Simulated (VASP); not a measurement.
# K: convergence with the k-mesh and plane-wave cutoff

Aim: find how far the k-mesh and plane-wave cutoff must be pushed for K, and what that costs. The series runs use r2SCAN. The k-mesh tried: 2 2 2; 3 3 3; 4 4 4; 5 5 5; 7 7 7; 9 9 9; 11 11 11. The plane-wave cutoff tried: ENCUT = 160; ENCUT = 190; ENCUT = 230; ENCUT = 260; ENCUT = 300; ENCUT = 340; ENCUT = 410; ENCUT = 520. The start is a cell from a database of measured crystal structures.

Main program and level: VASP 6.6.1; r2SCAN; plane waves and PAW (K_sv).

The database entry behind the starting cell lists a temperature near 5 K, so it need not match the best structure at ambient conditions.

**1. Starting point**

The structure is cubic, space group Im-3m (No. 229). Conventional cell: a = 5.225 Å, b = 5.225 Å, c = 5.225 Å, α = 90.00°, β = 90.00°, γ = 90.00°. Nearest to K lie 8 K at 4.52 Å.

As a file:

```xyz
1
Lattice="-2.6125 2.6125 2.6125 2.6125 -2.6125 2.6125 2.6125 2.6125 -2.6125" Properties=species:S:1:pos:R:3 pbc="T T T"
K     0.0000    0.0000    0.0000
```

**2. K-mesh: 2 2 2**

The sum over the zone converges with the mesh, fast for insulators and slowly for metals. r2SCAN adds the kinetic-energy density, costs more than a GGA and is run with LASPH.

INCAR

```
SYSTEM = K
PREC = Accurate
ENCUT = 400
EDIFF = 1E-06
NELM = 100
ISMEAR = -1
SIGMA = 0.05
LREAL = .FALSE.
ALGO = Normal
METAGGA = R2SCAN
LASPH = .TRUE.
NBANDS = 10
LORBIT = 11
LWAVE = .FALSE.
LCHARG = .FALSE.
NCORE = 2
ISIF = 2
```

POSCAR

```
K
1.0
   -2.6125000000      2.6125000000      2.6125000000
    2.6125000000     -2.6125000000      2.6125000000
    2.6125000000      2.6125000000     -2.6125000000
K
1
Direct
    0.0000000000      0.0000000000      0.0000000000
```

KPOINTS

```
Automatic mesh
0
Gamma
2 2 2
0 0 0
```

Potentials, in the order of the species: K_sv (PBE family, release 64).

Command:

```
$ mpirun -np 2 vasp_std
```

Log:

```text
[banner, memory and clock lines left out]
running    2 mpi-ranks, on    1 nodes
 distrk:  each k-point on    2 cores,    1 groups
 distr:  one band on    2 cores,    1 groups

 POSCAR found type information on POSCAR K
 POSCAR found :  1 types and       1 ions
|                                                                             |
|               ----> ADVICE to this user running VASP <----                  |
|                                                                             |
|     You enforced a specific xc type in the INCAR file but a different       |
|     [... a line on the potential file left out ...]
|     I HOPE YOU KNOW WHAT YOU ARE DOING!                                     |
|                                                                             |

 LDA part: xc-table for (None), standard interpolation
 POSCAR, INCAR and KPOINTS ok, starting setup
 FFT: planning ... GRIDC
 FFT: planning ... GRID_SOFT
 FFT: planning ... GRID
 WAVECAR not read
 entering main loop
       N       E                     dE             d eps       ncg     rms          rms(c)
DAV:   1     0.124583106629E+02    0.12458E+02   -0.31573E+03    68   0.553E+02
DAV:   2    -0.684883870622E+01   -0.19307E+02   -0.19155E+02    68   0.146E+02
DAV:   3    -0.782188887580E+01   -0.97305E+00   -0.94946E+00    86   0.167E+01
DAV:   4    -0.785676483895E+01   -0.34876E-01   -0.34865E-01   102   0.393E+00
DAV:   5    -0.785740317981E+01   -0.63834E-03   -0.63823E-03    82   0.346E-01    0.216E+00
DAV:   6    -0.533443651678E+01    0.25230E+01   -0.14785E+00    68   0.840E+00    0.762E-01
DAV:   7    -0.533580333096E+01   -0.13668E-02   -0.32733E-02    78   0.146E+00    0.553E-01
DAV:   8    -0.534010221691E+01   -0.42989E-02   -0.87201E-03    76   0.615E-01    0.266E-01
DAV:   9    -0.534018066356E+01   -0.78447E-04   -0.15584E-04    84   0.747E-02    0.180E-01
DAV:  10    -0.534063457821E+01   -0.45391E-03   -0.18388E-03    64   0.199E-01    0.860E-02
DAV:  11    -0.534071081347E+01   -0.76235E-04   -0.13415E-04    70   0.526E-02    0.156E-02
DAV:  12    -0.534072976080E+01   -0.18947E-04   -0.46760E-05    80   0.298E-02    0.614E-03
DAV:  13    -0.534073568022E+01   -0.59194E-05   -0.10895E-05    64   0.214E-02    0.468E-03
DAV:  14    -0.534073613586E+01   -0.45565E-06   -0.19449E-06    68   0.662E-03
   1 F= -.53407361E+01 E0= -.53073565E+01  d E =-.667592E-01
```

The job ended after 6 s (2 MPI ranks of Intel Xeon Platinum 8488C (Sapphire Rapids), shared host; peak memory 0.26 GiB).

Lines that name or quote the potential files are left out of all logs, and their timing lines are given in words.

From OUTCAR (step 2):

```text
ion  position               nearest neighbor table
   1  0.000  0.000  0.000-

  LATTYP: Found a body centered cubic cell.
 ALAT       =     5.2250000000

 Subroutine GETGRP returns: Found 48 space group operations
 (whereof 48 operations were pure point group operations)

The static configuration has the point symmetry O_h .

 Found      3 irreducible k-points:

   k-points           NKPTS =      3   k-points in BZ     NKDIM =      3   number of bands    NBANDS=     10

   dimension x,y,z NGX =    30 NGY =   30 NGZ =   30
   dimension x,y,z NGXF=    60 NGYF=   60 NGZF=   60

   ENCUT  =  400.0 eV  29.40 Ry    5.42 a.u.   7.38  7.38  7.38*2*pi/ulx,y,z

   NELECT =       9.0000    total number of electrons

 k-points in reciprocal lattice and weights: Automatic mesh
   0.00000000  0.00000000  0.00000000       0.125
   0.50000000  0.00000000  0.00000000       0.750
   0.50000000  0.50000000  0.50000000       0.125

 average (electrostatic) potential at core
       1 -42.9670

 E-fermi :   0.6121

 k-point     1 :       0.0000    0.0000    0.0000
  band No.  band energies     occupation
      1     -33.5364      2.00000
      2     -16.2149      2.00000
      3     -16.2149      2.00000
      4     -16.2149      2.00000
      5      -2.2139      2.00000
      6       4.7611      0.00000
      7       4.7611      0.00000
      8       4.7611      0.00000
      9       5.7773      0.00000
     10       5.7773      0.00000

 k-point     2 :       0.5000    0.0000    0.0000
  band No.  band energies     occupation
      1     -33.5316      2.00000
      2     -16.2905      2.00000
      3     -16.2401      2.00000
      4     -16.2147      2.00000
      5       0.6224      0.89746
      6       0.7580      0.10254
      7       3.4810      0.00000
      8       5.4699      0.00000
      9       6.3129      0.00000
     10       6.4804      0.00000

 k-point     3 :       0.5000    0.5000    0.5000
  band No.  band energies     occupation
      1     -33.5278      2.00000
      2     -16.2691      2.00000
      3     -16.2691      2.00000
      4     -16.2690      2.00000
      5       1.8337      0.00000
      6       1.8337      0.00000
      7       3.8519      0.00000
      8       3.8519      0.00000
      9       3.8519      0.00000
    ...

  Total        0.1898049      0.1898049      0.1898049      0.0000000      0.0000000      0.0000000
  in kB        4.2637245      4.2637245      4.2637245      0.0000000      0.0000000      0.0000000
  external PRESSURE =       4.2637245 kB  Pullay stress =       0.0000000 kB

  energy-cutoff  :      400.00
  volume of cell :       71.32
      direct lattice vectors                 reciprocal lattice vectors
    -2.612500000  2.612500000  2.612500000     0.000000000  0.191387560  0.191387560
     2.612500000 -2.612500000  2.612500000     0.191387560  0.000000000  0.191387560
     2.612500000  2.612500000 -2.612500000     0.191387560  0.191387560  0.000000000

 POSITION                                       TOTAL-FORCE (eV/Angst)
 -----------------------------------------------------------------------------------
      0.00000      0.00000      0.00000         0.000000      0.000000      0.000000
 -----------------------------------------------------------------------------------
    total drift:                               -0.000000     -0.000000      0.000000

  FREE ENERGIE OF THE ION-ELECTRON SYSTEM (eV)
  ---------------------------------------------------
  free  energy   TOTEN  =        -5.3407361359 eV

  energy  without entropy=       -5.2739769591  energy(sigma->0) =       -5.30735655

 total charge
# of ion       s       p       d       tot
------------------------------------------
    1        1.983   5.637   0.032   7.651
```

This run has no spin polarisation. Its electron count is odd, so without a moment it is a metal by construction. The PAW data sets were made with PBE, which is usual practice but a small mismatch for other functionals.

Numbers from this step:

```
SCF cycles              : 14
electrons               : 9
bands                   : 10
irreducible k-points    : 3
symmetry operations     : 48
free energy (TOTEN)     : -5.341 eV
energy at zero smearing : -5.307 eV
Fermi energy            : 0.6121 eV
pressure                : 0.4264 GPa
metallic                : yes
```

The series starts at -5.3074 eV an atom and 0.43 GPa, after 14 cycles in 6 s.

**3. K-mesh: 3 3 3**

Changes to INCAR since step 2:

```diff
@@ -15,3 +15,3 @@
 LCHARG = .FALSE.
-NCORE = 2
+KPAR = 2
 ISIF = 2
```

POSCAR is that of step 2.

KPOINTS

```
Automatic mesh
0
Gamma
3 3 3
0 0 0
```

Command:

```
$ mpirun -np 2 vasp_std
```

Log:

```text
[banner, memory and clock lines left out]
running    2 mpi-ranks, on    1 nodes
[...]
[... a notice as in an earlier step ...]

 LDA part: xc-table for (None), standard interpolation
 POSCAR, INCAR and KPOINTS ok, starting setup
[...]
entering main loop
       N       E                     dE             d eps       ncg     rms          rms(c)
DAV:   1     0.468131925169E+02    0.46813E+02   -0.33200E+03    80   0.578E+02
DAV:   2    -0.601815519897E+01   -0.52831E+02   -0.51875E+02    88   0.199E+02
DAV:   3    -0.841862232884E+01   -0.24005E+01   -0.23945E+01   134   0.364E+01
DAV:   4    -0.847612947513E+01   -0.57507E-01   -0.57488E-01   100   0.502E+00
[...]
DAV:   9    -0.610884956695E+01   -0.21922E-04   -0.14878E-04   106   0.102E-01    0.381E-02
DAV:  10    -0.610897037206E+01   -0.12081E-03   -0.18143E-04    84   0.111E-01    0.729E-03
DAV:  11    -0.610897093930E+01   -0.56724E-06   -0.13077E-06   114   0.104E-02
   1 F= -.61089709E+01 E0= -.61057839E+01  d E =-.637413E-02
```

Elapsed: 6.2 s, on 2 MPI ranks; peak memory 0.29 GiB.

Parts of OUTCAR (step 3):

```text
  Total        0.0678927      0.0678927      0.0678927      0.0000000     -0.0000000      0.0000000
  in kB        1.5251228      1.5251228      1.5251228      0.0000000     -0.0000000      0.0000000
  external PRESSURE =       1.5251228 kB  Pullay stress =       0.0000000 kB

 POSITION                                       TOTAL-FORCE (eV/Angst)
 -----------------------------------------------------------------------------------
      0.00000      0.00000      0.00000         0.000000     -0.000000     -0.000000
 -----------------------------------------------------------------------------------
    total drift:                               -0.000000     -0.000000      0.000000

  FREE ENERGIE OF THE ION-ELECTRON SYSTEM (eV)
  ---------------------------------------------------
  free  energy   TOTEN  =        -6.1089709393 eV

  energy  without entropy=       -6.1025968054  energy(sigma->0) =       -6.10578387

[... 1 part as in an earlier step ...]

[... 2 further parts left out ...]
[key lines of the parts left out:]
E-fermi :   0.1788
```

Against the run before the energy moves by -798.43 meV an atom and the pressure by -0.27 GPa, after 11 cycles in 6.2 s.

**4. K-mesh: 4 4 4**

INCAR is that of step 3.

POSCAR is that of step 3.

KPOINTS

```
Automatic mesh
0
Gamma
4 4 4
0 0 0
```

Command:

```
$ mpirun -np 2 vasp_std
```

Log:

```text
[... set-up lines as in an earlier step ...]
 entering main loop
       N       E                     dE             d eps       ncg     rms          rms(c)
DAV:   1     0.322037586330E+02    0.32204E+02   -0.33001E+03   160   0.584E+02
DAV:   2    -0.677989853929E+01   -0.38984E+02   -0.38528E+02   174   0.184E+02
DAV:   3    -0.827882621609E+01   -0.14989E+01   -0.14952E+01   250   0.288E+01
DAV:   4    -0.831415506749E+01   -0.35329E-01   -0.35320E-01   218   0.412E+00
[...]
DAV:   9    -0.594865120621E+01   -0.15234E-03   -0.18676E-04   228   0.130E-01    0.336E-02
DAV:  10    -0.594873324308E+01   -0.82037E-04   -0.12845E-04   174   0.964E-02    0.508E-03
DAV:  11    -0.594873370408E+01   -0.46101E-06   -0.17604E-06   240   0.114E-02
   1 F= -.59487337E+01 E0= -.59358019E+01  d E =-.258636E-01
```

It took 8 s on 2 MPI ranks; peak memory 0.29 GiB; 15 s of CPU time.

Parts of OUTCAR (step 4):

```text
  Total        0.1599853      0.1599853      0.1599853      0.0000000      0.0000000      0.0000000
  in kB        3.5938641      3.5938641      3.5938641      0.0000000      0.0000000      0.0000000
  external PRESSURE =       3.5938641 kB  Pullay stress =       0.0000000 kB

 POSITION                                       TOTAL-FORCE (eV/Angst)
 -----------------------------------------------------------------------------------
      0.00000      0.00000      0.00000         0.000000     -0.000000      0.000000
 -----------------------------------------------------------------------------------
    total drift:                               -0.000000     -0.000000      0.000000

  FREE ENERGIE OF THE ION-ELECTRON SYSTEM (eV)
  ---------------------------------------------------
  free  energy   TOTEN  =        -5.9487337041 eV

  energy  without entropy=       -5.9228701098  energy(sigma->0) =       -5.93580191

[... 1 part as in an earlier step ...]

[... 2 further parts left out ...]
[key lines of the parts left out:]
E-fermi :  -0.0306
```

Against the run before the energy moves by +169.98 meV an atom and the pressure by +0.21 GPa, after 11 cycles in 8 s.

**5. K-mesh: 5 5 5**

INCAR is that of step 4.

POSCAR is that of step 4.

KPOINTS

```
Automatic mesh
0
Gamma
5 5 5
0 0 0
```

Command:

```
$ mpirun -np 2 vasp_std
```

Log:

```text
[... set-up lines as in an earlier step ...]
 entering main loop
       N       E                     dE             d eps       ncg     rms          rms(c)
DAV:   1     0.265121140522E+02    0.26512E+02   -0.30988E+03   200   0.564E+02
DAV:   2    -0.723235225506E+01   -0.33744E+02   -0.33460E+02   216   0.180E+02
DAV:   3    -0.835032612298E+01   -0.11180E+01   -0.11139E+01   344   0.225E+01
DAV:   4    -0.838357847827E+01   -0.33252E-01   -0.33239E-01   272   0.317E+00
[...]
DAV:   9    -0.601229510340E+01   -0.89409E-04   -0.20323E-04   318   0.119E-01    0.363E-02
DAV:  10    -0.601240284423E+01   -0.10774E-03   -0.16264E-04   212   0.109E-01    0.782E-03
DAV:  11    -0.601240359676E+01   -0.75253E-06   -0.15173E-06   264   0.103E-02
   1 F= -.60124036E+01 E0= -.60064219E+01  d E =-.119634E-01
```

It took 8.8 s on 2 MPI ranks; peak memory 0.29 GiB; 17 s of CPU time.

OUTCAR, selected parts (step 5):

```text
  Total        0.1162709      0.1162709      0.1162709      0.0000000     -0.0000000      0.0000000
  in kB        2.6118765      2.6118765      2.6118765      0.0000000     -0.0000000      0.0000000
  external PRESSURE =       2.6118765 kB  Pullay stress =       0.0000000 kB

  FREE ENERGIE OF THE ION-ELECTRON SYSTEM (eV)
  ---------------------------------------------------
  free  energy   TOTEN  =        -6.0124035968 eV

  energy  without entropy=       -6.0004402157  energy(sigma->0) =       -6.00642191

[... 2 parts as in an earlier step ...]

[... 2 further parts left out ...]
[key lines of the parts left out:]
E-fermi :   0.0447
```

Against the run before the energy moves by -70.62 meV an atom and the pressure by -0.10 GPa, after 11 cycles in 8.8 s.

**6. K-mesh: 7 7 7**

INCAR is that of step 5.

POSCAR is that of step 5.

KPOINTS

```
Automatic mesh
0
Gamma
7 7 7
0 0 0
```

Command:

```
$ mpirun -np 2 vasp_std
```

Log:

```text
[... set-up lines as in an earlier step ...]
 entering main loop
       N       E                     dE             d eps       ncg     rms          rms(c)
DAV:   1     0.276907845119E+02    0.27691E+02   -0.33986E+03   400   0.594E+02
DAV:   2    -0.702973205919E+01   -0.34721E+02   -0.34378E+02   436   0.178E+02
DAV:   3    -0.836410089430E+01   -0.13344E+01   -0.13292E+01   686   0.236E+01
DAV:   4    -0.838242758478E+01   -0.18327E-01   -0.18321E-01   570   0.310E+00
[...]
DAV:   9    -0.601211047153E+01   -0.95710E-04   -0.15047E-04   626   0.111E-01    0.354E-02
DAV:  10    -0.601221474999E+01   -0.10428E-03   -0.15810E-04   422   0.107E-01    0.643E-03
DAV:  11    -0.601221520256E+01   -0.45257E-06   -0.18234E-06   590   0.106E-02
   1 F= -.60122152E+01 E0= -.60089811E+01  d E =-.646818E-02
```

Run time: 13 s. Hardware: 2 MPI ranks; peak memory 0.3 GiB.

Parts of OUTCAR (step 6):

```text
  Total        0.1153960      0.1153960      0.1153960     -0.0000000      0.0000000     -0.0000000
  in kB        2.5922225      2.5922225      2.5922225     -0.0000000      0.0000000     -0.0000000
  external PRESSURE =       2.5922225 kB  Pullay stress =       0.0000000 kB

  FREE ENERGIE OF THE ION-ELECTRON SYSTEM (eV)
  ---------------------------------------------------
  free  energy   TOTEN  =        -6.0122152026 eV

  energy  without entropy=       -6.0057470251  energy(sigma->0) =       -6.00898111

[... 2 parts as in an earlier step ...]

[... 2 further parts left out ...]
[key lines of the parts left out:]
E-fermi :  -0.0155
```

Against the run before the energy moves by -2.56 meV an atom while the pressure stays within 0.01 GPa, after 11 cycles in 13 s.

**7. K-mesh: 9 9 9**

INCAR is that of step 6.

POSCAR is that of step 6.

KPOINTS

```
Automatic mesh
0
Gamma
9 9 9
0 0 0
```

Command:

```
$ mpirun -np 2 vasp_std
```

Log:

```text
[... set-up lines as in an earlier step ...]
 entering main loop
       N       E                     dE             d eps       ncg     rms          rms(c)
DAV:   1     0.337820141099E+02    0.33782E+02   -0.33298E+03   700   0.590E+02
DAV:   2    -0.693577549327E+01   -0.40718E+02   -0.40318E+02   772   0.184E+02
DAV:   3    -0.830594643063E+01   -0.13702E+01   -0.13639E+01  1098   0.265E+01
DAV:   4    -0.838169484798E+01   -0.75748E-01   -0.75385E-01   988   0.477E+00
[...]
DAV:   9    -0.601325093860E+01   -0.11430E-03   -0.17455E-04  1162   0.119E-01    0.356E-02
DAV:  10    -0.601334931930E+01   -0.98381E-04   -0.14185E-04   770   0.102E-01    0.648E-03
DAV:  11    -0.601334976543E+01   -0.44613E-06   -0.89494E-07  1064   0.976E-03
   1 F= -.60133498E+01 E0= -.60109698E+01  d E =-.475984E-02
```

The job ended after 20 s (2 MPI ranks; peak memory 0.3 GiB; 39 s of CPU time).

Parts of OUTCAR (step 7):

```text
  Total        0.1153886      0.1153886      0.1153886      0.0000000      0.0000000      0.0000000
  in kB        2.5920572      2.5920572      2.5920572      0.0000000      0.0000000      0.0000000
  external PRESSURE =       2.5920572 kB  Pullay stress =       0.0000000 kB

  FREE ENERGIE OF THE ION-ELECTRON SYSTEM (eV)
  ---------------------------------------------------
  free  energy   TOTEN  =        -6.0133497654 eV

  energy  without entropy=       -6.0085899288  energy(sigma->0) =       -6.01096985

[... 2 parts as in an earlier step ...]

[... 2 further parts left out ...]
[key lines of the parts left out:]
E-fermi :   0.0060
```

Against the run before the energy moves by -1.99 meV an atom while the pressure stays within 0.01 GPa, after 11 cycles in 20 s.

**8. K-mesh: 11 11 11**

INCAR is that of step 7.

POSCAR is that of step 7.

KPOINTS

```
Automatic mesh
0
Gamma
11 11 11
0 0 0
```

Command:

```
$ mpirun -np 2 vasp_std
```

Log:

```text
[... set-up lines as in an earlier step ...]
 entering main loop
       N       E                     dE             d eps       ncg     rms          rms(c)
DAV:   1     0.317030429011E+02    0.31703E+02   -0.32693E+03  1128   0.581E+02
DAV:   2    -0.694013448065E+01   -0.38643E+02   -0.38043E+02  1204   0.183E+02
DAV:   3    -0.832901610212E+01   -0.13889E+01   -0.13796E+01  1824   0.262E+01
DAV:   4    -0.838154949628E+01   -0.52533E-01   -0.52434E-01  1542   0.399E+00
[...]
DAV:   9    -0.601147729905E+01   -0.10029E-03   -0.17687E-04  1860   0.116E-01    0.362E-02
DAV:  10    -0.601157828877E+01   -0.10099E-03   -0.15649E-04  1218   0.104E-01    0.610E-03
DAV:  11    -0.601157888766E+01   -0.59889E-06   -0.21740E-06  1694   0.110E-02
   1 F= -.60115789E+01 E0= -.60090998E+01  d E =-.495823E-02
```

Run time: 29 s. Hardware: 2 MPI ranks; peak memory 0.32 GiB; 57 s of CPU time.

From OUTCAR (step 8):

```text
  Total        0.1167375      0.1167375      0.1167375     -0.0000000      0.0000000     -0.0000000
  in kB        2.6223591      2.6223591      2.6223591     -0.0000000      0.0000000     -0.0000000
  external PRESSURE =       2.6223591 kB  Pullay stress =       0.0000000 kB

 POSITION                                       TOTAL-FORCE (eV/Angst)
 -----------------------------------------------------------------------------------
      0.00000      0.00000      0.00000        -0.000000      0.000000      0.000000
 -----------------------------------------------------------------------------------
    total drift:                               -0.000000     -0.000000      0.000000

  FREE ENERGIE OF THE ION-ELECTRON SYSTEM (eV)
  ---------------------------------------------------
  free  energy   TOTEN  =        -6.0115788877 eV

  energy  without entropy=       -6.0066206548  energy(sigma->0) =       -6.00909977

[... 1 part as in an earlier step ...]

[... 2 further parts left out ...]
[key lines of the parts left out:]
E-fermi :   0.0233
```

Against the run before the energy moves by +1.87 meV an atom while the pressure stays within 0.01 GPa, after 11 cycles in 29 s.

(Continued in part 2 of 3.)

[Lines on the potential files, build, host, timing and source positions are cut from VASP's logs without a mark.]

[Logs are printed without paths, hosts, clocks, repeated set-up lines and the standing remarks that a program may print on its own settings, such as how far it seeks lower states.]

[Hosts, paths, dates, database ids (printed as entryN), source tags and the programs' standing remarks are cut or masked in the printed files.]

[A measured line is paired with the nearest computed mode of its activity, which favours agreement.]

[In band tables of VASP the shares of atoms and orbitals are scaled to a sum of 1 inside the atoms' spheres.]
